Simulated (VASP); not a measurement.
Computed with PBE GGA, VASP's PBE PAW potentials (set 64) (plane waves; VASP).

The input files of a VASP run:

**INCAR**
```
SYSTEM  =  CrO2
PREC  =  Accurate; ENCUT  =  520; LREAL  =  .False.
LASPH  =  .True.; ICHARG  =  11
EDIFF  =  1E-7; NELM  =  100; ALGO  =  Normal
LMAXMIX  =  4
ISMEAR  =  0; SIGMA  =  0.05
GGA  =  PE
MAGMOM  =  2*2.1 4*-0.1
ISPIN  =  2
LWAVE  =  .False.; LCHARG  =  .False.; LORBIT  =  11
```

**KPOINTS**
```
k-points along high-symmetry lines
10
Line-mode
Reciprocal
  0.000000   0.000000   0.000000 ! GAMMA
  0.000000   0.500000   0.000000 ! X

  0.000000   0.500000   0.000000 ! X
  0.500000   0.500000   0.000000 ! M

  0.500000   0.500000   0.000000 ! M
  0.000000   0.000000   0.000000 ! GAMMA

  0.000000   0.000000   0.000000 ! GAMMA
  0.000000   0.000000   0.500000 ! Z

  0.000000   0.000000   0.500000 ! Z
  0.000000   0.500000   0.500000 ! R

  0.000000   0.500000   0.500000 ! R
  0.500000   0.500000   0.500000 ! A

  0.500000   0.500000   0.500000 ! A
  0.000000   0.000000   0.500000 ! Z

  0.000000   0.500000   0.000000 ! X
  0.000000   0.500000   0.500000 ! R

  0.500000   0.500000   0.000000 ! M
  0.500000   0.500000   0.500000 ! A
```

**POSCAR**
```
CrO2
1
    4.4467600933     0.0000000000     0.0000000000
    0.0000000000     4.4467600933     0.0000000000
    0.0000000000     0.0000000000     2.9255376531
Cr O
2 4
Direct
  0.0000000000   0.0000000000   0.0000000000
  0.5000000000   0.5000000000   0.5000000000
  0.3036522825   0.3036522825   0.0000000000
  0.8036522825   0.1963477175   0.5000000000
  0.1963477175   0.8036522825   0.5000000000
  0.6963477175   0.6963477175   0.0000000000
```

POTCAR, in this order: Cr_pv O (PBE.64 set). Program: vasp_std. Read from the step before: CHGCAR.

Output

**OSZICAR**
```
       N       E                     dE             d eps       ncg     rms          rms(c)
DAV:   1     0.542167290477E+03    0.54217E+03   -0.27594E+04 10808   0.181E+03
DAV:   2     0.149407503156E+00   -0.54202E+03   -0.51283E+03 12022   0.512E+02
DAV:   3    -0.487937729225E+02   -0.48943E+02   -0.46151E+02 14094   0.150E+02
DAV:   4    -0.501229817754E+02   -0.13292E+01   -0.13160E+01 12410   0.250E+01
DAV:   5    -0.501796585684E+02   -0.56677E-01   -0.56635E-01 16066   0.408E+00
DAV:   6    -0.501804792530E+02   -0.82068E-03   -0.82062E-03 12806   0.448E-01
DAV:   7    -0.501805108193E+02   -0.31566E-04   -0.31566E-04 16188   0.590E-02
DAV:   8    -0.501805110557E+02   -0.23639E-06   -0.23648E-06 12002   0.599E-03
DAV:   9    -0.501805110635E+02   -0.78180E-08   -0.85972E-08  8378   0.956E-04
   1 F= -.50180511E+02 E0= -.50179273E+02  d E =-.247683E-02  mag=     4.0000
```

File OUTCAR:
```



 magnetization (x)

# of ion       s       p       d       tot
------------------------------------------
    1        0.026   0.028   2.075   2.129
    2        0.026   0.028   2.075   2.129
    3       -0.003  -0.086   0.000  -0.090
    4       -0.003  -0.086   0.000  -0.090
    5       -0.003  -0.086   0.000  -0.090
    6       -0.003  -0.086   0.000  -0.090
--------------------------------------------------
tot          0.039  -0.290   4.150   3.899
```
(Selected blocks of OUTCAR.)

File OUTCAR:
```
 val. band max:        5.4092270856   @ k =   0.5000   0.5000   0.3889

 cond. band min:       5.4223421079   @ k =   0.1111   0.1111   0.5000



 spin component 1

 k-point     1 :       0.0000    0.0000    0.0000
  band No.  band energies     occupation
      1     -39.4357      1.00000
      2     -39.4357      1.00000
      3     -39.3103      1.00000
      4     -39.3103      1.00000
      5     -39.2344      1.00000
      6     -39.2213      1.00000
      7     -14.1878      1.00000
      8     -12.5218      1.00000
      9     -12.0773      1.00000
     10     -12.0773      1.00000
     11      -2.0332      1.00000
     12      -1.3713      1.00000
     13      -0.8328      1.00000
     14       0.2270      1.00000
     15       0.2270      1.00000
     16       1.6904      1.00000
     17       1.6904      1.00000
     18       2.1159      1.00000
     19       3.8460      1.00000
     20       3.8987      1.00000
     21       4.1680      1.00000
     22       4.3073      1.00000
     23       4.3073      1.00000
     24       4.3447      1.00000
     25       4.3447      1.00000
     26       4.3774      1.00000
     27       4.9479      1.00000
     28       6.5377      0.00000
     29       6.6455      0.00000
     30       9.2507      0.00000

 k-point     2 :       0.0000    0.0556    0.0000
  band No.  band energies     occupation
      1     -39.4356      1.00000
      2     -39.4356      1.00000
      3     -39.3104      1.00000
      4     -39.3104      1.00000
      5     -39.2343      1.00000
      6     -39.2214      1.00000
      7     -14.1760      1.00000
      8     -12.5289      1.00000
      9     -12.0866      1.00000
     10     -12.0791      1.00000
     11      -2.0093      1.00000
     12      -1.3598      1.00000
     13      -0.8121      1.00000
     14       0.2286      1.00000
     15       0.2304      1.00000
     16       1.6580      1.00000
     17       1.6778      1.00000
...
```

The density is held fixed in this step, so its total energy and stress have no physical meaning.

The compound is ferromagnetic CrO2 in the rutile structure. It is a metal here: the "val. band max" and "cond. band min" are only the highest filled and lowest empty levels at the sampled k-points, and the small difference between them is no band gap. It was relaxed first.
